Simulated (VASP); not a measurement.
Consider the following.

```xyz
2
Lattice="0.0000 2.0600 2.0291 2.0291 0.0000 2.0291 2.0291 2.0600 0.0000" Properties=species:S:1:pos:R:3 pbc="T T T"
V      0.0000     0.0000     0.0000
N      2.0291     2.0600     2.0291
```

Level of theory: PBE GGA, VASP's PBE PAW potentials (set 64) (plane waves; VASP). Numerical set-up: 600 eV cut-off, 14×14×14 Γ-centred mesh, first-order Methfessel-Paxton smearing of 0.10 eV, potentials V_sv N.

Question: Give the stress tensor in GPa (positive for a compressed cell).

Answer: 
```
12.38   0.00   0.00
 0.00   5.64   0.00
 0.00   0.00  12.38
```
The pressure is its mean diagonal, 10.13 GPa.

The compound is VN in the rock salt structure, which distorts at low temperature. This cell was strained or had an atom moved on purpose. The run is not spin-polarised, so no magnetic state was tried. VASP warned that the highest band is occupied, so more bands are needed.
